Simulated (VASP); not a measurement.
Input:

```
CELL_PARAMETERS angstrom
      4.11334     0.00000     0.00000
     -2.05667     3.56226     0.00000
      0.00000     0.00000     6.77322
ATOMIC_POSITIONS crystal
  Sn 0.33333 0.66667 0.66381
  Sn 0.66667 0.33333 0.33619
  P  0.00000 0.00000 0.83931
  P  0.00000 0.00000 0.16069
```

Level of theory: PBEsol GGA, VASP's PBE PAW potentials (set 64) (plane waves; VASP). Settings: 400 eV cut-off, 10×10×5 Γ-centred mesh, tetrahedra with Blöchl corrections, potentials Sn_d P.

Unless said otherwise, spin-orbit coupling is left out, though it shifts the bands of the heavy elements here.

Task: Tabulate the total density of states (states/eV per cell) against energy (eV; zero at the valence-band maximum or, without a gap, the Fermi level).

Result: 
```
E (eV) | DOS (states/eV)
    -9.96 | ########## 1.09
    -9.75 | ############ 1.42
    -9.55 | ############ 1.36
    -9.24 | #### 0.41
    -9.04 |  0.00
    -8.83 |  0.03
    -8.63 | ## 0.28
    -8.32 | #################### 2.28
    -8.12 | ###################### 2.48
    -7.91 | ############## 1.55
    -7.71 | ######### 0.98
    -7.50 | ############ 1.32
    -7.20 | ################### 2.23
    -6.99 | ############# 1.48
    -6.79 | ####### 0.77
    -6.58 | ###### 0.64
    -6.28 | ##### 0.55
    -6.07 | #### 0.50
    -5.87 | #### 0.49
    -5.66 | #### 0.49
    -5.46 | ##### 0.59
    -5.15 | ################### 2.13
    -4.95 | ################### 2.13
    -4.74 | ################## 2.07
    -4.54 | ################ 1.89
    -4.23 | ################# 2.00
    -4.03 | ################### 2.19
    -3.82 | ###################### 2.48
    -3.62 | #################### 2.32
    -3.41 | #################### 2.26
    -3.10 | #################### 2.31
    -2.90 | ################### 2.14
    -2.69 | ################# 2.00
    -2.49 | ############################## 3.44
    -2.29 | ######################## 2.71
    -1.98 | ############# 1.51
    -1.77 | ############ 1.42
    -1.57 | ############## 1.62
    -1.36 | ################### 2.22
    -1.06 | ############ 1.40
    -0.85 | ######### 1.03
    -0.65 | ######### 1.07
    -0.45 | ######### 1.01
    -0.24 | ########### 1.24
     0.07 | ### 0.34
     0.27 | ### 0.30
     0.48 | ########### 1.24
     0.68 | ########################## 3.00
     0.99 | ###################### 2.57
     1.19 | ################ 1.83
     1.40 | ################ 1.85
     1.60 | ########################### 3.09
     1.81 | ######################### 2.83
     2.11 | ######################### 2.83
     2.32 | ######################### 2.92
     2.52 | ###################### 2.58
     2.73 | ###################### 2.50
     3.03 | ################### 2.14
     3.24 | ####################### 2.66
     3.44 | ########### 1.25
```
Within 2 eV below the Fermi level the largest weight inside VASP's projection spheres is P p, then Sn p.

The structure comes from a computed database's SnP entry (P-3m1); how it stands against other phases isn't given here. It was relaxed first.
